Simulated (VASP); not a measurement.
# AlCuS3 (P1) in VASP: single point with r2SCAN

Aim: the single point of AlCuS3 with r2SCAN.

Everything below comes from runs of VASP 6.6.1. Logs are shortened: lines on timing, memory, paths and dates and some standing lists are left out, and cuts for length are marked.

## (1) Starting point

The typed cell holds 5 atoms: a = 5.983 Å, b = 6.510 Å, c = 5.924 Å, α = 90.32°, β = 119.31°, γ = 63.93°.

The cell was built by a generator and needn't be a form met in nature.

## (2) Single point, r2SCAN

The input, POSCAR:

```
AlCuS3
1.0
    5.9829091800      0.0000000000      0.0000000000
    2.8611099300      5.8480091900      0.0000000000
   -2.8998181500      1.3818927000      4.9770128400
S Al Cu
3 1 1
Direct
    0.3546000000      0.2248000000      0.9717000000
    0.0112000000      0.7636000000      0.5628000000
    0.2734000000      0.7679000000      0.2073000000
    0.2087000000      0.9368000000      0.8520000000
    0.2214000000      0.4290000000      0.3612000000
```

The input, INCAR.step1:

```
SYSTEM = AlCuS3
PREC     = Accurate       ! precision mode
ENCUT    = 520            ! plane-wave cutoff, eV
ISMEAR   = -5             ! smearing method
SIGMA    = 0.0792         ! smearing width, eV
LREAL    = .FALSE.        ! projectors in reciprocal space
LASPH    = .TRUE.         ! aspherical terms in the spheres
NELM     = 100            ! most SCF steps
LMAXMIX  = 4              ! l up to which the mixer works
GGA      = PE             ! functional
ALGO     = Normal         ! electronic algorithm
EDIFF    = 1E-4           ! SCF threshold, eV
LWAVE    = .TRUE.         ! write WAVECAR
LCHARG   = .FALSE.        ! write CHGCAR
```

The input, INCAR.step2:

```
SYSTEM = AlCuS3
PREC     = Accurate       ! precision mode
ENCUT    = 520            ! plane-wave cutoff, eV
EDIFF    = 1E-6           ! SCF threshold, eV
ISMEAR   = 0              ! smearing method
SIGMA    = 0.0792         ! smearing width, eV
LREAL    = .FALSE.        ! projectors in reciprocal space
LASPH    = .TRUE.         ! aspherical terms in the spheres
NELM     = 100            ! most SCF steps
ALGO     = Normal         ! electronic algorithm
ISIF     = 2              ! what is computed and relaxed
LWAVE    = .FALSE.        ! write WAVECAR
LCHARG   = .FALSE.        ! write CHGCAR
LMAXMIX  = 4              ! l up to which the mixer works
METAGGA  = R2SCAN         ! meta-GGA
LMIXTAU  = .TRUE.       
LORBIT   = 10             ! projections on sites
ISTART   = 1
```

The input, KPOINTS:

```
Automatic mesh
0
Gamma
  4 3 4
  0.5 0.5 0
```

Potentials or basis: VASP PAW PBE potentials, release 64 (S, Al, Cu).

Command:

```console
> cat potpaw_PBE.64/S/POTCAR potpaw_PBE.64/Al/POTCAR potpaw_PBE.64/Cu/POTCAR > POTCAR
> cp INCAR.step1 INCAR
> mpirun -np 1 vasp_std > vasp.out
> cp INCAR.step2 INCAR
> mpirun -np 1 vasp_std > vasp.out
```

OUTCAR:

```text
SYSTEM = AlCuS3
   PREC = Accurate
   ENCUT = 520
   EDIFF = 1E-6
   ISMEAR = 0
   LREAL = .FALSE.
   LASPH = .TRUE.
   NELM = 100
   ISIF = 2
   METAGGA = R2SCAN
   LORBIT = 10
   ISTART = 1

 ion  position               nearest neighbor table
   1  0.355  0.225  0.972-   4 2.37
   2  0.011  0.764  0.563-   4 2.18   5 2.61
   3  0.273  0.768  0.207-   4 2.15   5 2.59
   4  0.209  0.937  0.852-   3 2.15   2 2.18   1 2.37
   5  0.221  0.429  0.361-   3 2.59   2 2.61

  LATTYP: Found a triclinic cell.
 ALAT       =     5.9236162559
 B/A-ratio  =     1.4817722950
 C/A-ratio  =     1.0100095822
 COS(alpha) =     0.0044099617
 COS(beta)  =     0.4895351125
 COS(gamma) =     0.6707251949

  Lattice vectors:

 A1 = (  -2.8998181500,   1.3818927000,   4.9770128400)
 A2 = (  -0.0387082200,   7.2299018900,   4.9770128400)
 A3 = (  -5.9829091800,   0.0000000000,   0.0000000000)

Analysis of symmetry for initial positions (statically):
=====================================================================
 Subroutine PRICEL returns:
 Original cell was already a primitive cell.

 Routine SETGRP: Setting up the symmetry group for a
 triclinic supercell.

 Subroutine GETGRP returns: Found  1 space group operations
 (whereof  1 operations were pure point group operations)
 out of a pool of  2 trial point group operations.

The static configuration has the point symmetry C_1 .

Analysis of symmetry for dynamics (positions and initial velocities):
=====================================================================
 Subroutine PRICEL returns:
 Original cell was already a primitive cell.

 Routine SETGRP: Setting up the symmetry group for a
 triclinic supercell.

 Subroutine GETGRP returns: Found  1 space group operations
 (whereof  1 operations were pure point group operations)
 out of a pool of  2 trial point group operations.

The dynamic configuration has the point symmetry C_1 .

 Subroutine INISYM returns: Found  1 space group operations
 (whereof  1 operations are pure point group operations),
 and found     1 'primitive' translations

----------------------------------------------------------------------------------------

                                     Primitive cell
[... 103 lines left out ...]
   ISYM   =      2    0-nonsym 1-usesym 2-fastsym
   POTIM  = 0.5000    time-step for ionic-motion
   TEBEG  =    0.0;   TEEND  =   0.0 temperature during run
   PSTRESS=    0.0 pullay stress
   NELECT =      32.0000    total number of electrons
   NUPDOWN=      -1.0000    fix difference up-down
   EMIN   =  10.00;   EMAX   =-10.00  energy-range for DOS
   EFERMI =   0.00;   METHOD = LEGACY
   ISMEAR =     0;   SIGMA  =   0.08  broadening in eV -4-tet -1-fermi 0-gaus
   EFERMI_NEDOS =   21; number of points for ismear=-14 and -15
   IALGO  =     38    algorithm
   IMIX   =      4    mixing-type and parameters
     AMIX     =   0.40;   BMIX     =  1.00
     AMIX_MAG =   1.60;   BMIX_MAG =  1.00
  volume/ion in A,a.u.               =      34.83       235.03
  Fermi-wavevector in a.u.,A,eV,Ry     =   0.930740  1.758844 11.786416  0.866277
  Thomas-Fermi vector in A             =   2.057160
   LORBIT       =     10    0 simple, 1 ext, 2 COOP (PROOUT), +10 PAW based schemes
   METAGGA = R2SCAN    functional components
   LHFCALC =     F    Hartree Fock is set to
   AEXX    =    0.0000 exact exchange contribution
   IVDW    =     0    specifies the selected vdW correction
   LEPSILON=     F    determine dielectric tensor
   LRPA    =     F    only Hartree local field effects (RPA)
 non-spin polarized calculation
 Gauss-broadening in eV      SIGMA  =   0.08
  energy-cutoff  :      520.00
  volume of cell :      174.14
 maximum number of plane-waves:      4703
 NGX is ok and might be reduce to    48

 number of electron      31.9999996 magnetization

 Free energy of the ion-electron system (eV)
  ---------------------------------------------------
  ext. energy  EPLUGINS =         0.00000000
  ---------------------------------------------------
  free energy    TOTEN  =       -39.23388764 eV

  energy without entropy =      -39.21752175  energy(sigma->0) =      -39.22570469

 E-fermi :  -0.4458     XC(G=0):  -7.3356

 val. band max:       -0.4475237571   @ k =   0.3750   0.1667   0.5000
 cond. band min:      -0.4357302270   @ k =  -0.1250  -0.1667   0.2500
 fundamental gap:      0.0117935301
 Fermi energy:        -0.4458004569

 k-point     1 :       0.1250    0.1667    0.0000
  band No.  band energies     occupation
      1     -13.2480      2.00000
      2     -12.0699      2.00000
      3     -11.8836      2.00000
      4      -5.2794      2.00000
      5      -3.5540      2.00000
      6      -3.3404      2.00000
[... 541 lines left out ...]
     19       3.3241      0.00000
     20       3.7558      0.00000

------------------------ aborting loop because EDIFF is reached ----------------------------------------

  FORCE on cell =-STRESS in cart. coord.  units (eV):
  Direction    XX          YY          ZZ          XY          YZ          ZX
  --------------------------------------------------------------------------------------
  -------------------------------------------------------------------------------------
  Total       -4.2941643     -9.5654867     -4.3260887     -1.9905674     -2.8405559      1.4503730
  in kB      -39.5093628    -88.0092733    -39.8030900    -18.3146343    -26.1351322     13.3444617
  external PRESSURE =     -55.7739087 kB  Pullay stress =       0.0000000 kB

 VOLUME and BASIS-vectors are now :
 -----------------------------------------------------------------------------
  energy-cutoff  :      520.00
  volume of cell :      174.14
      direct lattice vectors                 reciprocal lattice vectors
     5.982909180  0.000000000  0.000000000     0.167142768 -0.081773783  0.120089348
     2.861109930  5.848009190  0.000000000     0.000000000  0.170998363 -0.047478557
    -2.899818150  1.381892700  4.977012840     0.000000000  0.000000000  0.200923733

 POSITION                                       TOTAL-FORCE (eV/Angst)
 -----------------------------------------------------------------------------------
     -0.05304      2.65742      4.83616        -1.274379     -0.965437     -0.379160
      0.61973      5.24327      2.80106         0.242438     -0.794559     -0.502604
      3.23164      4.77715      1.03173        -0.544416     -0.492902      0.739358
      1.45828      6.65579      4.24041         0.663966      1.039634      0.642913
      1.50462      3.00794      1.79770         0.912392      1.213264     -0.500507
 -----------------------------------------------------------------------------------
    total drift:                                0.006014     -0.010390      0.010228

  FREE ENERGIE OF THE ION-ELECTRON SYSTEM (eV)
  ---------------------------------------------------
  free  energy   TOTEN  =       -39.2338876380 eV

  energy  without entropy=      -39.2175217495  energy(sigma->0) =      -39.22570469

 total charge

# of ion       s       p       d       tot
------------------------------------------
    1        1.357   2.235   0.000   3.592
    2        1.356   2.274   0.000   3.630
    3        1.347   2.322   0.000   3.669
    4        0.397   0.354   0.000   0.751
    5        0.221   0.098   9.324   9.643
--------------------------------------------------
tot          4.678   7.283   9.324  21.285
```

OSZICAR.step1:

```text
N       E                     dE             d eps       ncg     rms          rms(c)
DAV:   1     0.216683550604E+03    0.21668E+03   -0.12185E+04   960   0.139E+03
DAV:   2     0.144872129869E+02   -0.20220E+03   -0.19261E+03   996   0.280E+02
DAV:   3    -0.201208456255E+02   -0.34608E+02   -0.31236E+02  1464   0.115E+02
DAV:   4    -0.223705373704E+02   -0.22497E+01   -0.21881E+01  1148   0.273E+01
[... 10 lines left out ...]
DAV:  15    -0.175609502111E+02    0.35325E-02   -0.17974E-02  1436   0.282E+00    0.311E-01
DAV:  16    -0.175605482416E+02    0.40197E-03   -0.11224E-03  1360   0.547E-01    0.204E-01
DAV:  17    -0.175608750458E+02   -0.32680E-03   -0.44849E-04   896   0.406E-01    0.199E-01
DAV:  18    -0.175603699663E+02    0.50508E-03   -0.38193E-04   908   0.936E-01    0.326E-02
DAV:  19    -0.175603984119E+02   -0.28446E-04   -0.34160E-04   740   0.157E-01
   1 F= -.17560398E+02 E0= -.17560398E+02  d E =0.000000E+00
```

Wall time 5.5 min (1 thread of Intel Xeon Platinum 8488C (Sapphire Rapids), shared host); peak memory 0.4 GiB.

What came out:

```yaml
Free_energy: -39.2339 eV
Pressure: -5.6 GPa
Largest_force: 1.643 eV/Å
Band_gap_on_the_k_mesh: none (metal or under the smearing width)
Valence_electrons_inside_the_program's_atomic_spheres: S 3.59, 3.63, 3.67; Al 0.75; Cu 9.64
```

Forces on the atoms (eV/Å):
```
S   -1.274 -0.965 -0.379
S    0.242 -0.795 -0.503
S   -0.544 -0.493  0.739
Al   0.664  1.040  0.643
Cu   0.912  1.213 -0.501
```

Caveat: the k mesh is coarse (spacing up to 0.37 Å⁻¹), so the values aren't converged; the PAW data sets were made with another functional, which shifts forces and pressure a little; the run has no spin polarisation.
